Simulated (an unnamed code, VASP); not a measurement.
# Ag2Pt (Ag-Pt-Ag stack, (111) layers) in two plane-wave programs, part 2 of 2

Aim: how closely do two programs agree when they are given the same cell, functional and k mesh? Of the first pair: The structure shown is the end of the unnamed-code relaxation below.

VASP 6.6.1 and the unnamed code.

So far. Step 3 (VASP: single point, PBE, relaxed cell, pair 1): The run ends at a pressure of -0.12 GPa, with forces up to 0.0091 eV/Å.

### Step 5. The unnamed code: relaxation, PBE

Level of this step: the unnamed code beside VASP: Kohn-Sham DFT, plane waves, PBE (unnamed code).

The two programs are compared at the cell with which this relaxation starts, whose forces are those of its first step.

The structure compared here is the start of the unnamed-code relaxation; VASP solves that cell, so the two are compared at the walk's first step.

Contents of input.yaml:

```yaml
crystal:
  lattice:
    - [2.7990586517, 0.0, 0.0]
    - [-1.3995293259, 2.4240558991, 0.0]
    - [0.0, 0.0, 32.8528545601]
  atoms:
    - { symbol: Ag, position: [0.0, 0.0, 0.1624876321] }
    - { symbol: Pt, position: [0.3333333333, 0.6666666667, 0.2363026015] }
    - { symbol: Ag, position: [0.6666666667, 0.3333333333, 0.310117571] }
  periodic: [true, true, false]
kpoints:
  mp_grid: { grid: [12, 12, 1] }
hamiltonian:
  xc: pbe
  pseudopotentials: { kind: paw, paw: { folder: soft_1 } }
scf:
  occupations: { method: gaussian, width: 0.1 }
output:
  forces: true
  stress: true
  eigenvalues: true
relax:
  adjacent_minimum: "off"
  f_tol: 0.005
  max_steps: 80
  cell: { stress_2d_tol: 0.02 }
```

Run with:

```sh
dft run input.yaml --threads 4 --pin off --max-ram 12288MiB --backend cpu --events-out ev --progress --plain --runs-dir out
```

Numbers of over 12 decimals in the logs are rounded to 6 here.

Log:

```text
[...]
Crystal: 3 atoms, lattice volume = 222.909 Å³
Basis set: ecut = 420 eV, 4405 PW (Γ), exchange–correlation on 40×40×450 points (8 copies of the dense FFT grid, shifted against one another)
Bands: 34, of which v1, the nominal top of the filled ones, is band 28 counted from 1 (27 counted from 0)
Symmetry: 12 space group operations
[...]
k-points: 19 of 144
[...]
° read free of the cell's end (the report's vacuum.weakly_bound_levels)
--- Relaxed structure (5 steps of the walk, 4 accepted, 1 SCFs on fresh bases) ---
[...]
cell:  # Å, volume = 223.8699 Å³
    - [2.805085, 2.892966600790339e-11, 0]
    - [-1.402542, 2.429275, 0]
    - [0, 0, 32.8528545601]
  atoms:
    - { symbol: Ag, position: [0, 0, 0.163092] }
    - { symbol: Pt, position: [0.333333, 0.666667, 0.236303] }
    - { symbol: Ag, position: [0.666667, 0.333333, 0.309513] }
[key lines of the parts left out:]
SCF converged after 8 iterations
Free energy (F): -27705.290316 eV
Fermi energy:    -4.595595 eV
P = ½ c Tr σ = -0.0012 N/m
```

Wall time 16 s (4 threads of Arm Neoverse V2, shared host); peak memory 0.61 GiB.

### Step 6. VASP: single point, PBE, start cell, pair 2

The same cell, functional, mesh and smearing now go to VASP, with its own data sets.

Contents of INCAR:

```
SYSTEM = Ag2Pt
PREC = Accurate
ENCUT = 400
EDIFF = 1E-06
NELM = 120
ISMEAR = 0
SIGMA = 0.1
LREAL = .FALSE.
ALGO = Normal
GGA = PE
NBANDS = 22
LASPH = .TRUE.
LORBIT = 11
LWAVE = .FALSE.
LCHARG = .FALSE.
ISIF = 2
LDIPOL = .TRUE.
IDIPOL = 3
DIPOL = 0.5 0.5 0.236
LVHAR = .TRUE.
GGA_COMPAT = .FALSE.
NELMDL = -8
KPAR = 2
```

Contents of POSCAR:

```
Ag2Pt
1.0
    2.7990590000      0.0000000000      0.0000000000
   -1.3995290000      2.4240560000      0.0000000000
    0.0000000000      0.0000000000     32.8528550000
Ag Pt
2 1
Direct
    0.9999998122      0.9999998625      0.1624876439
    0.6666664788      0.3333331959      0.3101175530
    0.3333331455      0.6666665292      0.2363025984
```

Contents of KPOINTS:

```
Automatic mesh
0
Gamma
12 12 1
0 0 0
```

PAW data sets: Ag and Pt (PBE family, release 64).

Run with:

```sh
mpirun -np 2 vasp_std
```

Log:

```text
[... set-up lines as in an earlier step ...]
 entering main loop
       N       E                     dE             d eps       ncg     rms          rms(c)
DAV:   1     0.184360138754E+03    0.18436E+03   -0.11025E+04   866   0.928E+02
DAV:   2    -0.282100522859E+01   -0.18718E+03   -0.17780E+03  1170   0.214E+02
DAV:   3    -0.115292729126E+02   -0.87083E+01   -0.82425E+01   968   0.482E+01
DAV:   4    -0.116444731258E+02   -0.11520E+00   -0.11512E+00  1038   0.605E+00
[...]
DAV:  22    -0.108976769974E+02   -0.30633E-05   -0.88015E-08   680   0.974E-04    0.202E-04
DAV:  23    -0.108976789697E+02   -0.19723E-05   -0.37826E-08   568   0.871E-04    0.137E-04
DAV:  24    -0.108976794161E+02   -0.44641E-06   -0.95221E-09   598   0.364E-04
   1 F= -.10897679E+02 E0= -.10893287E+02  d E =-.878424E-02
```

From OUTCAR (step 6):

```text
  Total       -0.0955735     -0.0955735     -0.4365344     -0.0000000      0.0000000      0.0000000
  in kB       -0.6869421     -0.6869420     -3.1376266     -0.0000001      0.0000000      0.0000000
  external PRESSURE =      -1.5038369 kB  Pullay stress =       0.0000000 kB

 POSITION                                       TOTAL-FORCE (eV/Angst)
 -----------------------------------------------------------------------------------
      1.39953      2.42406      5.33818         0.000000     -0.000000      0.067194
      1.39953      0.80802     10.18825         0.000000      0.000000     -0.067194
     -0.00000      1.61604      7.76322         0.000000      0.000000      0.000000
 -----------------------------------------------------------------------------------
    total drift:                                0.000246      0.000246     -0.000081

  FREE ENERGIE OF THE ION-ELECTRON SYSTEM (eV)
  ---------------------------------------------------
  free  energy   TOTEN  =       -10.8976794161 eV

  energy  without entropy=      -10.8888951795  energy(sigma->0) =      -10.89328730

[... 1 part as in an earlier step ...]

[... 2 further parts left out ...]
[key lines of the parts left out:]
E-fermi :  -1.5503
```

The run ends at a pressure of -0.15 GPa, with forces up to 0.067 eV/Å.

### Step 7. Comparison

What differs besides the data sets and the points named for the pairs above, as far as they apply: the data sets hold 56 valence electrons in the unnamed code (on its PAW soft_1 files) and 32 in VASP. Total energies have different zeros and are not compared.

Forces (eV/Å; atoms numbered as in POSCAR):

| atom | unnamed code x, y, z | VASP x, y, z |
| --- | --- | --- |
| Ag1 | 0.000, 0.000, 0.059 | 0.000, 0.000, 0.067 |
| Ag2 | 0.000, 0.000, -0.059 | 0.000, 0.000, -0.067 |
| Pt3 | 0.000, 0.000, 0.000 | 0.000, 0.000, 0.000 |

The forces differ by 3.8 meV/Å r.m.s., which is 12.0 % of the r.m.s. force of 0.032 eV/Å (both taken over all components). Where the cell holds vacuum, a pressure given here is an average over it and none of the material.

### Step 8. The unnamed code: relaxation, PBE

This run makes the geometry at which the two programs are then compared.

The structure compared here is the end of the unnamed-code relaxation.

This is the run of step 5 again, met here at its other cell.

### Step 9. VASP: single point, PBE, relaxed cell, pair 3

The same cell, functional, mesh and smearing now go to VASP, with its own data sets.

INCAR is that of step 6.

Contents of POSCAR:

```
Ag2Pt
1.0
    2.8050849703      0.0000000000      0.0000000000
   -1.4025424852      2.4292748440      0.0000000000
    0.0000000000      0.0000000000     32.8528545601
Ag Pt
2 1
Direct
    1.0000000000      0.0000000000      0.1630924170
    0.6666666666      0.3333333334      0.3095127861
    0.3333333333      0.6666666667      0.2363026015
```

KPOINTS is that of step 6.

Run with:

```sh
mpirun -np 2 vasp_std
```

Log:

```text
[... set-up lines as in an earlier step ...]
 entering main loop
       N       E                     dE             d eps       ncg     rms          rms(c)
DAV:   1     0.183234440447E+03    0.18323E+03   -0.11067E+04   844   0.931E+02
DAV:   2    -0.258042757476E+01   -0.18581E+03   -0.17537E+03  1146   0.214E+02
DAV:   3    -0.114977209036E+02   -0.89173E+01   -0.81909E+01   968   0.481E+01
DAV:   4    -0.116429993338E+02   -0.14528E+00   -0.13791E+00  1040   0.633E+00
[...]
DAV:  22    -0.108991293297E+02   -0.27414E-05   -0.57032E-08   676   0.107E-03    0.229E-04
DAV:  23    -0.108991316501E+02   -0.23204E-05   -0.65527E-08   576   0.127E-03    0.168E-04
DAV:  24    -0.108991317992E+02   -0.14916E-06   -0.60496E-09   658   0.453E-04
   1 F= -.10899132E+02 E0= -.10894883E+02  d E =-.849797E-02
```

Parts of OUTCAR (step 9):

```text
  Total       -0.1646572     -0.1646572     -0.1555417      0.0000000     -0.0000000      0.0000000
  in kB       -1.1784076     -1.1784076     -1.1131703      0.0000000     -0.0000000      0.0000000
  external PRESSURE =      -1.1566618 kB  Pullay stress =       0.0000000 kB

 POSITION                                       TOTAL-FORCE (eV/Angst)
 -----------------------------------------------------------------------------------
      0.00000      0.00000      5.35805         0.000000      0.000000      0.009147
      1.40254      0.80976     10.16838        -0.000000     -0.000000     -0.009147
     -0.00000      1.61952      7.76321        -0.000000      0.000000      0.000000
 -----------------------------------------------------------------------------------
    total drift:                                0.000000      0.000000     -0.000109

  FREE ENERGIE OF THE ION-ELECTRON SYSTEM (eV)
  ---------------------------------------------------
  free  energy   TOTEN  =       -10.8991317992 eV

  energy  without entropy=      -10.8906338243  energy(sigma->0) =      -10.89488281

[... 1 part as in an earlier step ...]

[... 2 further parts left out ...]
[key lines of the parts left out:]
E-fermi :  -1.5550
```

The run ends at a pressure of -0.12 GPa, with forces up to 0.0091 eV/Å.

### Step 10. Comparison

What differs besides the data sets and the points named for the pairs above, as far as they apply: the data sets hold 56 valence electrons in the unnamed code (on its PAW soft_1 files) and 32 in VASP. Total energies have different zeros and are not compared.

The largest component of a force difference here is 9 meV/Å. Where the cell holds vacuum, a pressure given here is an average over it and none of the material.

### Step 11. Summary of results

```json
{"r.m.s. force difference (single point, PBE, relaxed cell, pair 1)": "4.3 meV/Å", "r.m.s. force difference (single point, PBE, start cell, pair 2)": "3.8 meV/Å", "r.m.s. force difference (single point, PBE, relaxed cell, pair 3)": "4.3 meV/Å"}
```

What this shows: The r.m.s. force difference is 4.3 meV/Å (single point, PBE, relaxed cell, pair 1), within the 12 meV/Å picked in this series as the mark of a large difference. The data sets hold unlike numbers of valence electrons (56 in the unnamed code and 32 in VASP), so part of the differences may come from the potentials. Such differences can come from data sets, numerical settings and the points named under the comparisons, not from the functional's error against experiment.

[Lines on the potential files, build, host, timing and source positions are cut from VASP's logs without a mark.]

[Logs are printed without paths, hosts, clocks, repeated set-up lines and the standing remarks that a program may print on its own settings, such as how far it seeks lower states.]

[Hosts, paths, dates, database ids (printed as entryN), source tags and the programs' standing remarks are cut or masked in the printed files.]

[VASP runs that did not converge can be left out without a line of their own.]
